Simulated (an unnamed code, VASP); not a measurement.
## Cross-check of Li46La3Be23F101 between VASP and the unnamed code

Aim: how closely do two programs agree when they are given the same cell, functional and k mesh? Of the first pair: The structure shown is frame 730 of the unnamed code's trajectory.

Program: the unnamed code. Level of theory: plane waves, with VASP 6.6.1 beside it; PBE. Results are calculated unless marked as measured.

## Step 1: The structure

The cell holds 173 atoms: 23 Be, 101 F, 3 La and 46 Li. Cell: a = 13.214 Å, b = 13.214 Å, c = 13.214 Å, α = 90.0°, β = 90.0°, γ = 90.0°. As first built, before any earlier steps moved the atoms or strained the cell (in the runner's words): 173 atoms (23 Be, 101 F, 3 La, 46 Li) packed at random in a cube at 2.06 g/cm^3 and pushed apart as soft spheres, cations and anions kept from their own kind; a start for melting by ab initio MD, not an equilibrated structure. The density is a measured one.

## Step 2: unnamed code: dynamics, PBE

The unnamed code runs on its default PAW (the set named soft_2) files.

One frame of this run of dynamics is then solved in both programs, so the motion causes no difference.

The input, input.yaml:

```yaml
crystal:
  lattice:
    - [13.2136, 0.0, 0.0]
    - [0.0, 13.2136, 0.0]
    - [0.0, 0.0, 13.2136]
  atoms:
    - { symbol: Be, position: [0.31522, 0.39714, 0.43608] }
    - { symbol: Be, position: [0.51715, 0.07199, 0.3282] }
    - { symbol: Be, position: [0.94807, 0.63332, 0.07004] }
    - { symbol: Be, position: [0.86009, 0.05055, 0.36777] }
    - { symbol: Be, position: [0.15081, 0.35496, 0.63543] }
    - { symbol: Be, position: [0.92584, 0.07313, 0.12847] }
    - { symbol: Be, position: [0.23327, 0.98943, 0.28314] }
    - { symbol: Be, position: [0.57338, 0.23655, 0.64186] }
    - { symbol: Be, position: [0.04722, 0.85698, 0.68469] }
    - { symbol: Be, position: [0.03103, 0.44214, 0.00571] }
    - { symbol: Be, position: [0.34913, 0.04099, 0.46603] }
    - { symbol: Be, position: [0.77101, 0.59968, 0.63671] }
    - { symbol: Be, position: [0.9443, 0.65503, 0.74287] }
    - { symbol: Be, position: [0.54362, 0.77911, 0.44138] }
    - { symbol: Be, position: [0.14744, 0.12975, 0.89966] }
    - { symbol: Be, position: [0.47989, 0.03797, 0.9778] }
    - { symbol: Be, position: [0.58141, 0.539, 0.90986] }
    - { symbol: Be, position: [0.01298, 0.61476, 0.42059] }
    - { symbol: Be, position: [0.35083, 0.41948, 0.08371] }
    - { symbol: Be, position: [0.5873, 0.46597, 0.36213] }
    - { symbol: Be, position: [0.20828, 0.75999, 0.95253] }
    - { symbol: Be, position: [0.10127, 0.3745, 0.16362] }
    - { symbol: Be, position: [0.39251, 0.54405, 0.61908] }
    - { symbol: F, position: [0.56447, 0.67805, 0.16687] }
    - { symbol: F, position: [0.8074, 0.11605, 0.45386] }
    - { symbol: F, position: [0.39293, 0.02969, 0.06728] }
    - { symbol: F, position: [0.00857, 0.34196, 0.07542] }
    - { symbol: F, position: [0.52934, 0.80069, 0.55078] }
    - { symbol: F, position: [0.92534, 0.65346, 0.36856] }
    - { symbol: F, position: [0.64943, 0.18832, 0.17613] }
[... 137 atom lines left out ...]
    - { symbol: Li, position: [0.07388, 0.3744, 0.4499] }
    - { symbol: Li, position: [0.42473, 0.97266, 0.18736] }
    - { symbol: Li, position: [0.96589, 0.25769, 0.25434] }
    - { symbol: Li, position: [0.20128, 0.97902, 0.7289] }
    - { symbol: Li, position: [0.81774, 0.5119, 0.85495] }
    - { symbol: Li, position: [0.9795, 0.29334, 0.79192] }
kpoints:
  mp_grid: { grid: [1, 1, 1] }
hamiltonian:
  xc: pbe
scf:
  occupations: { method: fermi_dirac, width: 0.092 }
output:
  forces: true
  stress: true
md:
  timestep: 2
  n_steps: 1900
  ensemble: nvt_nose_hoover
  temperature: 1073
  initial_velocities: maxwell_boltzmann
  seed: 4565
```

Command:

```console
$ dft run input.yaml --threads 32 --pin off --max-ram 143360MiB --backend cuda --events-out ev --progress --plain --runs-dir out
```

Numbers of over 12 decimals in the logs are rounded to 6 here.

Output:

```text
Warning: md: disabling space-group detection — thermal motion breaks the input geometry's symmetry, so no spatial operation reduces the k-mesh or symmetrises the density; time reversal is kept, so that k and −k are solved as one point where they differ and the mesh holds both, and exact exchange and, on two spinor components, a DFT+U term hold to it where the run has them: on two components no moment then forms, and  [...]
Warning: output.stress: scf.convergence.dr2_threshold = 1e-7 eV (the SCF's general default) is looser than the 1.08e-8 eV advised for a printed stress (1e-10 eV for each atom of the cell: 173, of which 108 are counted). What an SCF threshold leaves in a stress goes as its square root, and in the free energy as the threshold itself, and one threshold admits the most on a small cell: [figures from the program's tests cut] Set scf.convergence.dr2_threshold to 1 [...]
Engine: dft, aarch64-unknown-linux-gnu
Pseudopotentials: kind: paw
Pseudopotential: Be, paw, valence charge 2, recommended cutoff 420 eV (normal), Be.paw
Pseudopotential: F, paw, valence charge 7, recommended cutoff 420 eV (normal), F.paw
Pseudopotential: La, paw, valence charge 11, recommended cutoff 420 eV (normal), La.paw
Pseudopotential: Li, paw, valence charge 3, recommended cutoff 420 eV (normal), Li.paw
Functional definition: PBE
  parameter kappa = 0.804
  parameter beta = 0.066725
  exchange = pbe_x(kappa = kappa, mu = beta*pi^2/3)
  correlation = pbe_c(beta = beta)
[...]
Crystal: 173 atoms, lattice volume = 2307.084 Å³
Basis set: ecut = 420 eV, 45025 PW (Γ), exchange–correlation on 180×180×180 points (8 copies of the dense FFT grid, shifted against one another)
Bands: 635, of which v1, the nominal top of the filled ones, is band 462 counted from 1 (461 counted from 0)
Symmetry: 1 space group operations
k-points: 1
Non-local potential: Be, projectors of the file, l = 0: 2, l = 1: 2, l = 2: 1
Non-local potential: F, projectors of the file, l = 0: 2, l = 1: 2, l = 2: 1
Non-local potential: La, projectors of the file, l = 0: 3, l = 1: 2, l = 2: 2, l = 3: 3
Non-local potential: Li, projectors of the file, l = 0: 3, l = 1: 2, l = 2: 1
PAW form: soft (Blöchl's): semilocal exchange-correlation on the pseudo side does not see the compensation charge
PAW one-centre angular grid: Be, 110 points (default); XC on 64 Gauss nodes
PAW one-centre angular grid: F, 110 points (default); XC on 64 Gauss nodes
PAW one-centre angular grid: La, 590 points (default); XC on 64 Gauss nodes
PAW one-centre angular grid: Li, 110 points (default); XC on 64 Gauss nodes
Initial density: superposition of atomic densities (neutral atoms: chi_scale 0, normalization atom), corrected by the library's trained network
Initial wavefunctions: pseudopotential atomic-orbital guess
[...]
Functional: x = pbe(κ = 0.804, μ = 0.219515), c = pbe(β = 0.066725)
SCF iter   1: F=—  HF=-112174.424170 eV  |F-HF|=—  |Δ(HF+E_count)|=         —  Δρ=2.04e-3  dr2=1.65e-1  ethr=1.77e-3  ⟨swp⟩=5.0  Hψ=2510  notcnv=0  defer=109
preconditioner: auto → Resta (q_TF=auto, 2.342 Å⁻¹)  ε∞=2.8  [insulator: Δε(μ)=4.078 eV  Ē_g=16.627 eV  σ=0.092 eV  W_gap=1.00  n_scr=484 (ndim 8)  ℏωp=22.2 eV  f_vac=0.253  D(μ)=0.00/eV (n_scr^D=0)  ε∞_Penn≈2.8]
[...]
SCF 1 converged in 9 iterations: F = -112174.362364 eV  dr2 = 4.94e-8
[...]
md step   160: t =   320.00 fs  T =   952.0 K  F+E_penalty+E_count = -112172.05887235 eV  E_kin = 21.166610 eV  conserved = -112150.51410277 eV  P_inst = 1.5280 GPa  (9 SCF iters)
[... from here on, the SCF cycles and remarks between the steps are left out ...]
md step   380: t =   760.00 fs  T =  1078.5 K  F+E_penalty+E_count = -112175.76546389 eV  E_kin = 23.978173 eV  conserved = -112150.52247799 eV  P_inst = 0.6162 GPa  (9 SCF iters)
md step   600: t =  1200.00 fs  T =  1059.4 K  F+E_penalty+E_count = -112173.40564593 eV  E_kin = 23.553647 eV  conserved = -112150.52243521 eV  P_inst = 0.2365 GPa  (9 SCF iters)
md step   820: t =  1640.00 fs  T =  1032.1 K  F+E_penalty+E_count = -112171.12892372 eV  E_kin = 22.947133 eV  conserved = -112150.49186664 eV  P_inst = 1.2882 GPa  (9 SCF iters)
md step  1040: t =  2080.00 fs  T =  1163.2 K  F+E_penalty+E_count = -112171.56619242 eV  E_kin = 25.861218 eV  conserved = -112150.51089894 eV  P_inst = -0.1305 GPa  (9 SCF iters)
md step  1260: t =  2520.00 fs  T =  1158.2 K  F+E_penalty+E_count = -112171.51973112 eV  E_kin = 25.750067 eV  conserved = -112150.51487954 eV  P_inst = 1.2033 GPa  (9 SCF iters)
md step  1480: t =  2960.00 fs  T =  1039.8 K  F+E_penalty+E_count = -112172.76842904 eV  E_kin = 23.118067 eV  conserved = -112150.51589425 eV  P_inst = 0.5999 GPa  (9 SCF iters)
md step  1700: t =  3400.00 fs  T =  1049.9 K  F+E_penalty+E_count = -112173.98436944 eV  E_kin = 23.342473 eV  conserved = -112150.51667994 eV  P_inst = 0.8542 GPa  (9 SCF iters)
md step  1899: t =  3798.00 fs  T =  1101.6 K  F+E_penalty+E_count = -112169.97334088 eV  E_kin = 24.492596 eV  conserved = -112150.49978152 eV  P_inst = 1.0202 GPa  (6 SCF iters)
md step  1900: t =  3800.00 fs  T =  1108.2 K  F+E_penalty+E_count = -112170.10058688 eV  E_kin = 24.637920 eV  conserved = -112150.48911846 eV  P_inst = 1.0015 GPa  (9 SCF iters)
SCF converged after 9 iterations
Free energy (F): -112170.100587 eV
Harris-Foulkes:  -112170.100587 eV  (|F-HF|=8.92e-9)
Internal energy: -112170.100587 eV  (E = F + TS)
E sigma→0 (E₀):  -112170.100587 eV
Entropy (-TS):   -0.000000 eV (-0.000 meV/atom)
Fermi energy:    2.050273 eV
--- Per-component energies (eV) ---
  E_band       = -10516.655550
  E_kinetic    = 22977.772154
  E_local      = -87845.715860  (includes V_loc(G=0)·N_el)
  E_nonlocal   = 6286.692368
  E_hartree    = 33743.805944
  E_xc         = -9451.924056
  E_vxc        = -11915.556287  (∫ρ·V_xc dr)
  E_paw        = -38861.259361  (= ΣΔE_a)
  E_vpaw       = -7507.675798  (= ΣTr[D̂ρ^β])
  E_aug_tail   = 0.210194  (compensation charges beyond the density's cutoff)
  E_ewald      = -39019.681970
  E_smearing   = -0.000000  (= −TS)
  E_closure    = -0.000000  (closes the sum)
  Σ components = -112170.100587   (vs F -112170.100587, Δ=0.00e0)
--- Forces (eV/Å), atoms counted from 1 ---
[... 173 lines of forces left out ...]
  max |Σ_I F_I| component: 1.81e-4 eV/Å
--- Stress (GPa, compression-positive) ---
       -0.116371      -0.245688      -0.202319
       -0.245693       0.344128       0.334433
       -0.202315       0.334434      -0.665214
  P = ⅓ Tr σ = -0.1458 GPa (-1.458 kbar)
--- MD trajectory: 1900 steps, t = 0.0 → 3800.0 fs ---
  final state: T = 1108.2 K   F+E_penalty+E_count = -112170.10058688 eV   E_kin = 24.637920 eV
  conserved energy: peak-to-peak 8.129e-2 eV (4.699e-4 eV/atom) over 3800.0 fs
```

It took 15 min on 1 × NVIDIA GB200 with 32 threads of Arm Neoverse V2, shared host; peak memory 1.5 GiB.

In the SCF lines HF is the Harris–Foulkes energy and dr2 the Hartree energy of the density residual, in eV; the loop may stop once dr2 is under the threshold and the program's other checks hold. Hψ counts applications of the Hamiltonian.

## Step 3: VASP: single point, PBE, pair 1

The same cell, functional, mesh and smearing now go to VASP, with its own data sets.

Lines of VASP's logs that name or quote its potential files are left out.

The input, INCAR:

```
SYSTEM = Li46La3Be23F101
PREC = Accurate
ENCUT = 650
EDIFF = 1E-06
NELM = 200
ISMEAR = -1
SIGMA = 0.092
LREAL = Auto
ALGO = Normal
GGA = PE
NBANDS = 583
LASPH = .TRUE.
LORBIT = 11
LWAVE = .FALSE.
LCHARG = .FALSE.
ISIF = 2
GGA_COMPAT = .FALSE.
EFERMI = MIDGAP
LMAXMIX = 6
```

The input, POSCAR:

```
Li46La3Be23F101
1.0
   13.2136000000      0.0000000000      0.0000000000
    0.0000000000     13.2136000000      0.0000000000
    0.0000000000      0.0000000000     13.2136000000
Be F La Li
23 101 3 46
Direct
    0.3706030151      0.4991069807      0.4040533995
    0.4764030998      0.0267905794      0.4287249501
    0.0287885209      0.5531422171      0.1655869710
    0.8469304353      0.9421051038      0.3385148635
    0.1374341587      0.3292819519      0.5171944058
    0.9011927105      0.9998486408      0.1157897923
    0.2109190531      0.9599957619      0.1725494945
    0.5509475086      0.2314282255      0.6228431313
    0.0513864503      0.8760670824      0.6755161349
    0.1776200279      0.6219349761      0.9937185930
    0.3529696676      0.9246231156      0.5648725555
    0.8355784949      0.6618938064      0.6956469092
    0.0425622086      0.6173185203      0.7262971484
    0.5182539202      0.7527093298      0.5731973119
    0.1540079918      0.2207574015      0.8267239814
    0.4654295574      0.9955349034      0.9655960526
    0.6854301629      0.5100048435      0.9027819822
    0.8316128837      0.6665859418      0.4906308652
    0.5592722649      0.3668947145      0.0217200460
    0.5601047406      0.4462069383      0.3312496216
    0.1639220197      0.8411031059      0.9587092087
    0.2231791488      0.2668462796      0.1845068717
    0.3807440819      0.5095507659      0.6388115275
    0.5551098868      0.7504389417      0.2876581704
    0.8125718956      0.9940969910      0.4433311134
    0.4807168372      0.8839831689      0.9844100018
    0.2489858933      0.2869013743      0.0685657202
    0.5380819761      0.7310649634      0.6801325907
    0.7780619967      0.6943603560      0.3917176243
    0.6957982685      0.1621057093      0.1969183266
[... 137 atom lines left out ...]
    0.1910909972      0.4662620331      0.3390446207
    0.3595537931      0.0891051644      0.2116758491
    0.8925652358      0.3911878670      0.2389961857
    0.1839771145      0.1455621481      0.5637373615
    0.7814675789      0.4569534419      0.5975661440
    0.9960949325      0.1331961010      0.4297087849
```

The input, KPOINTS:

```
Automatic mesh
0
Gamma
1 1 1
0 0 0
```

The projector-augmented-wave data sets are Be, F, La and Li_sv (PBE family, release 64).

Command:

```console
$ export OMP_NUM_THREADS=3
$ mpirun -np 1 vasp_gam
```

Output:

```text
[banner, memory and clock lines left out]
running    1 mpi-ranks, on    1 nodes
[...]
Offloading initialized ...    1 GPUs detected
[...]
LDA part: xc-table for (Slater+PW92), standard interpolation
 POSCAR, INCAR and KPOINTS ok, starting setup
[...]
entering main loop
       N       E                     dE             d eps       ncg     rms          rms(c)
DAV:   1     0.209690207156E+05    0.20969E+05   -0.47721E+05  1182   0.220E+03
DAV:   2     0.229295480860E+04   -0.18676E+05   -0.17517E+05  1398   0.680E+02
DAV:   3    -0.647699501393E+03   -0.29407E+04   -0.28130E+04  1246   0.278E+02
DAV:   4    -0.910675388675E+03   -0.26298E+03   -0.25892E+03  1477   0.822E+01
[...]
DAV:  20    -0.881618867729E+03    0.41915E-06   -0.39581E-05  1788   0.152E-02    0.969E-03
DAV:  21    -0.881618866529E+03    0.11998E-05   -0.13981E-05  1532   0.712E-03    0.530E-03
DAV:  22    -0.881618865687E+03    0.84271E-06   -0.19911E-06   884   0.395E-03
   1 F= -.88161887E+03 E0= -.88161887E+03  d E =-.645729E-07
```

From OUTCAR (step 3):

```text
  FREE ENERGIE OF THE ION-ELECTRON SYSTEM (eV)
  ---------------------------------------------------
  free  energy   TOTEN  =      -881.6188656865 eV

  energy  without entropy=     -881.6188656220  energy(sigma->0) =     -881.61886565
```

The run ends at a pressure of -0.26 GPa, with forces up to 4.4 eV/Å.

## Step 4: Differences

Known differences besides the potentials themselves: the cutoff is 420 eV in the unnamed code and 650 eV in VASP (PREC = Accurate, projectors in real space). Total energies have different zeros and are not compared.

Forces on 9 of the 173 atoms, those with the largest forces and the largest differences (eV/Å; atoms numbered as in POSCAR):

```tsv
atom	unnamed code x, y, z	VASP x, y, z
Be3	2.677, 2.387, -0.202	2.632, 2.353, -0.241
Be12	-1.304, -3.289, -2.793	-1.331, -3.178, -2.680
Be19	-1.282, 2.994, -2.013	-1.264, 3.002, -1.975
Be23	-1.203, -1.302, 2.422	-1.223, -1.303, 2.308
F73	-0.838, -0.314, -3.993	-0.824, -0.320, -3.940
F88	-1.177, 3.099, 2.568	-1.156, 3.029, 2.474
Li132	1.608, -2.329, -0.711	1.658, -2.495, -0.744
Li157	-0.090, 2.740, -0.631	-0.093, 2.890, -0.697
Li170	2.000, 0.175, -0.183	2.178, 0.212, -0.131
```

The forces differ by 32 meV/Å r.m.s., which is 3.5 % of the r.m.s. force of 0.916 eV/Å (both taken over all components).

## Step 5: unnamed code: dynamics, PBE

One frame of this run of dynamics is then solved in both programs, so the motion causes no difference.

The structure compared here is frame 1315 of the unnamed code's trajectory.

This is the run of step 2 again, met here at its other cell.

## Step 6: VASP: single point, PBE, pair 2

The same cell, functional, mesh and smearing now go to VASP, with its own data sets.

INCAR is that of step 3.

The input, POSCAR:

```
Li46La3Be23F101
1.0
   13.2136000000      0.0000000000      0.0000000000
    0.0000000000     13.2136000000      0.0000000000
    0.0000000000      0.0000000000     13.2136000000
Be F La Li
23 101 3 46
Direct
    0.4191893201      0.4672458679      0.3335956893
    0.4522613065      0.0703820306      0.4406066477
    0.0321184234      0.5840951747      0.1895774051
    0.8060634498      0.9371102500      0.3261790882
    0.1496942544      0.3061239935      0.5137888236
    0.8614609191      0.9746473331      0.0227795605
    0.1466670703      0.9867863413      0.1721710964
    0.5772840104      0.2973451595      0.6081612884
    0.0522946056      0.8726615003      0.7084367621
    0.1969183266      0.6879275898      0.0490403826
    0.3983017497      0.9769934007      0.6340437125
    0.7856299570      0.7134316159      0.6550069625
    0.9198855724      0.6968577829      0.8006145184
    0.5109886783      0.7804837440      0.6621965248
    0.2311255071      0.2421747291      0.8106042259
    0.4239571351      0.9731337410      0.9724828964
    0.6843706484      0.4215353878      0.9222316401
    0.8429648241      0.7028364715      0.4493098020
    0.4820033904      0.3530453472      0.0423805776
    0.6169401223      0.4124538354      0.4106375250
    0.1515105649      0.8694829570      0.9854241085
    0.0690197978      0.3800629654      0.1057244052
    0.4003450990      0.5491311982      0.5377035781
    0.5689592541      0.7567203487      0.3330659321
    0.9146636798      0.9963673791      0.3834685476
    0.4623266937      0.8672579766      0.9446782103
    0.1067082400      0.4238814555      0.0021190289
    0.3962584004      0.7878246655      0.6730187080
    0.7663316583      0.6973118605      0.3769601017
    0.5923442514      0.1258551795      0.1596839620
[... 137 atom lines left out ...]
    0.1383423140      0.4095780105      0.2994641884
    0.3124810801      0.0587576436      0.1708088636
    0.9593903251      0.2166707029      0.2187140522
    0.1542350306      0.1039383665      0.5956741539
    0.1715959315      0.4493098020      0.6502391475
    0.0642822546      0.9969728159      0.3382878247
```

KPOINTS is that of step 3.

Output:

```text
[... set-up lines as in an earlier step ...]
 entering main loop
       N       E                     dE             d eps       ncg     rms          rms(c)
DAV:   1     0.206033961318E+05    0.20603E+05   -0.47940E+05  1198   0.220E+03
DAV:   2     0.223349682935E+04   -0.18370E+05   -0.17205E+05  1398   0.677E+02
DAV:   3    -0.651508962628E+03   -0.28850E+04   -0.27617E+04  1246   0.275E+02
DAV:   4    -0.912196690616E+03   -0.26069E+03   -0.25662E+03  1485   0.822E+01
[...]
DAV:  19    -0.881347187629E+03    0.82463E-05   -0.29018E-05  1316   0.165E-02    0.821E-03
DAV:  20    -0.881347187464E+03    0.16505E-06   -0.26731E-05  1668   0.112E-02    0.627E-03
DAV:  21    -0.881347186771E+03    0.69269E-06   -0.95716E-06  1396   0.645E-03
   1 F= -.88134719E+03 E0= -.88134719E+03  d E =-.501945E-07
```

(Continued in part 2 of 2.)

[Lines on the potential files, build, host, timing and source positions are cut from VASP's logs without a mark.]

[Logs are printed without paths, hosts, clocks, repeated set-up lines and the standing remarks that a program may print on its own settings, such as how far it seeks lower states.]

[Hosts, paths, dates, database ids (printed as entryN), source tags and the programs' standing remarks are cut or masked in the printed files.]

[VASP runs that did not converge can be left out without a line of their own.]
